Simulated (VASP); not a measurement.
The cell holds one AlN (zinc blende) (110) slab, with vacuum along c, ions free to move until forces fall under 0.03 eV/Å, no reconstruction beyond this cell, dipole correction on. Ionisation potential and electron affinity count from the cell's own band edges, surface states included.

Here is the system:

```xyz
12
Lattice="4.4011 0.0000 0.0000 0.0000 3.1121 0.0000 0.0000 0.0000 24.4086" Properties=species:S:1:pos:R:3 pbc="T T T"
Al     4.2313     0.0000    15.8940
Al     2.2234     1.5560    14.5905
Al     0.0268     0.0000    12.9670
Al     2.2274     1.5560    11.4417
Al     0.0228     0.0000     9.8181
Al     2.0307     1.5560     8.5147
N      1.1387     0.0000    14.5511
N      3.3594     1.5560    16.0883
N      1.1237     0.0000    11.4197
N      3.3242     1.5560    12.9889
N      1.1588     0.0000     8.3203
N      3.3393     1.5560     9.8575
```

The numbers are results of PBE GGA, VASP's PBE PAW potentials (set 64) (plane waves; VASP), not measurements. Run with 450 eV cut-off, 5×7×1 Γ-centred mesh, Gaussian smearing of 0.050 eV, potentials Al N.

```yaml
surface_energy: 2.24 J/m²
ionisation_potential: 5.67 eV
electron_affinity: 3.09 eV
```

The cell is a thin slab with vacuum, built from AlN (zinc blende, a metastable form; wurtzite is the usual one): (110) face.
